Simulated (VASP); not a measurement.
```yaml
crystal:
  lattice:
    - [0.00000, 1.77776, 1.77977]
    - [1.79660, 0.00000, 1.77977]
    - [1.79660, 1.77776, 0.00000]
  atoms:
    - { symbol: Cu, position: [0.00000, 0.00000, 0.00000] }
```

The base run (VASP): PBE GGA, plane waves, VASP's PBE PAW potentials (set 64). Settings: 400 eV cut-off, 16×16×16 Γ-centred mesh, first-order Methfessel-Paxton smearing of 0.10 eV, PREC = Accurate, LREAL = .FALSE., LASPH = .TRUE., potentials Cu.

One setting is varied; ΔE counts from the base run. The base run took about 40 core-seconds. Times come from single runs on busy shared machines, so they are rough: good to a factor of about 2.

Pressures at a finite cut-off, here 400 eV, hold a Pulay part, which wasn't tested here.

```json
[
 {"setting": "PREC = Low", "cost over the base run": "within a factor of 2", "electronic steps": "12", "ΔE (meV/atom)": "-6.6", "pressure (GPa)": "8.57"},
 {"setting": "PREC = Normal", "cost over the base run": "within a factor of 2", "electronic steps": "12", "ΔE (meV/atom)": "0.0", "pressure (GPa)": "7.88"},
 {"setting": "PREC = Single", "cost over the base run": "within a factor of 2", "electronic steps": "12", "ΔE (meV/atom)": "-3.0", "pressure (GPa)": "8.06"},
 {"setting": "ADDGRID = .TRUE.", "cost over the base run": "within a factor of 2", "electronic steps": "12", "ΔE (meV/atom)": "0.0", "pressure (GPa)": "7.92"},
 {"setting": "LASPH = .FALSE.", "cost over the base run": "within a factor of 2", "electronic steps": "12", "ΔE (meV/atom)": "0.2", "pressure (GPa)": "7.93"},
 {"setting": "base run", "cost over the base run": "reference", "electronic steps": "12", "ΔE (meV/atom)": "0.0", "pressure (GPa)": "7.93"},
 {"setting": "LREAL = Auto", "cost over the base run": "about 2 times, within the noise", "electronic steps": "12", "ΔE (meV/atom)": "?", "pressure (GPa)": "7.92"}
]
```

Problem. Fill in the missing entry.

Solution. 
- LREAL = Auto, ΔE (meV/atom): -0.4

Left out are runs that failed, have no time on record or changed the cell.

The compound is Cu in the fcc structure. The cell was not relaxed at this level, it is distorted from the ideal structure.
